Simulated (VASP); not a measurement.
Input:

```xyz
12
Lattice="4.8164 0.0000 0.0000 0.0000 3.4057 0.0000 0.0000 0.0000 25.3314" Properties=species:S:1:pos:R:3 pbc="T T T"
B      0.0000     0.0000    16.9229
B      2.4082     1.7029    15.2200
B      0.0000     0.0000    13.5171
B      2.4082     1.7029    11.8143
B      0.0000     0.0000    10.1114
B      2.4082     1.7029     8.4086
As     1.2041     0.0000    15.2200
As     3.6123     1.7029    16.9229
As     1.2041     0.0000    11.8143
As     3.6123     1.7029    13.5171
As     1.2041     0.0000     8.4086
As     3.6123     1.7029    10.1114
```

All values below come from PBE GGA, VASP's PBE PAW potentials (set 64) (plane waves; VASP 6.6.1). Run with PREC = Normal, EDIFF = 1E-5, 450 eV cut-off, 4×6×1 Γ-centred mesh, Gaussian smearing of 0.050 eV, potentials B As.

**Question.** The ions are relaxed. Predict the relaxed structure.

**Answer.** 
```xyz
12
Lattice="4.8164 0.0000 0.0000 0.0000 3.4057 0.0000 0.0000 0.0000 25.3314" Properties=species:S:1:pos:R:3 pbc="T T T"
B      4.5827     0.0000    16.5399
B      2.4691     1.7029    15.2380
B      0.0581     0.0000    13.5040
B      2.4663     1.7029    11.8274
B      0.0608     0.0000    10.0935
B      2.1745     1.7029     8.7916
As     1.2888     0.0000    15.2240
As     3.5814     1.7029    17.0955
As     1.2651     0.0000    11.7982
As     3.6733     1.7029    13.5332
As     1.1732     0.0000     8.2359
As     3.6970     1.7029    10.1074
```

**Question.** How much energy does the relaxation gain?

**Answer.** The energy (σ→0) changes by -140.0 meV/atom, in 21 ionic steps.

The cell is a thin slab with vacuum, built from BAs (zinc blende): (110) face.
